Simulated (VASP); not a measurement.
Consider the following.

```
CELL_PARAMETERS angstrom
      0.00000     1.91989     1.93384
      1.91532     0.00000     1.93384
      1.91532     1.91989     0.00000
ATOMIC_POSITIONS crystal
  Pd 0.00000 0.00000 0.00000
```

These are PBE GGA, VASP's PBE PAW potentials (set 64) (plane waves; VASP) values and carry that method's errors. Settings: 400 eV cut-off, 15×15×15 Γ-centred mesh, first-order Methfessel-Paxton smearing of 0.10 eV, potentials Pd.

Q: Give the stress tensor in GPa (positive for a compressed cell).

A: 
```
14.38   0.00   0.00
 0.00  14.22   0.00
 0.00   0.00  13.61
```
The pressure is its mean diagonal, 14.07 GPa.

The compound is Pd in the fcc structure. The cell was not relaxed at this level; the lattice is compressed and slightly strained from cubic to orthorhombic.
